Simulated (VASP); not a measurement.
A run of VASP 6.6.1 is set up as follows.

The input INCAR:

```
PREC = Accurate
ENCUT = 500
EDIFF = 1E-6
ISMEAR = -1
SIGMA = 0.05
LREAL = F
LASPH = T
NELM = 100
ALGO = Normal
ISIF = 2
LWAVE = F
LCHARG = F
METAGGA = R2SCAN
LMIXTAU = T
LOPTICS = T
NBANDS = 28
NEDOS = 1000
CSHIFT = 0.1
ADDGRID = T
```

File KPOINTS:

```
Automatic mesh
0
Gamma
  7 7 7
```

The input POSCAR:

```
B2Pt
1.0
    0.0247200000      3.2193880000      3.2567610000
    3.3148500000      0.0403590000      3.2411220000
    3.3027550000      3.1916550000      0.0524540000
B Pt
4 2
Direct
    0.1250000000      0.1250000000      0.1250000000
    0.6250000000      0.1250000000      0.1250000000
    0.1250000000      0.1250000000      0.6250000000
    0.1250000000      0.6250000000      0.1250000000
    0.5000000000      0.5000000000      0.5000000000
    0.7500000000      0.7500000000      0.7500000000
```

Potentials or basis: VASP PAW PBE potentials, release 54 (B, Pt).

Launch:

```sh
$ cat potpaw_PBE.54/B/POTCAR potpaw_PBE.54/Pt/POTCAR > POTCAR
$ mpirun -np 1 vasp_std > vasp.out
```

Predict the pressure.

-30.0 GPa.

Estimate the band gap on the k mesh.

none (metal or under the smearing width).

Predict the largest force.

0.428 eV/Å.

Forces on the atoms (eV/Å):
```
B    0.000  0.000  0.000
B    0.000  0.000  0.000
B    0.000  0.000  0.000
B    0.000  0.000  0.000
Pt   0.380  0.192  0.047
Pt  -0.380 -0.192 -0.047
```

Caveat: the PAW data sets were made with another functional, which shifts forces and pressure a little. Spin-orbit coupling is left out, which matters for the levels of Pt.

Run time: the VASP run behind this (6 atoms in its input) took 12 min on one MPI rank of Intel Xeon Platinum 8488C (Sapphire Rapids). The host was shared with other jobs.
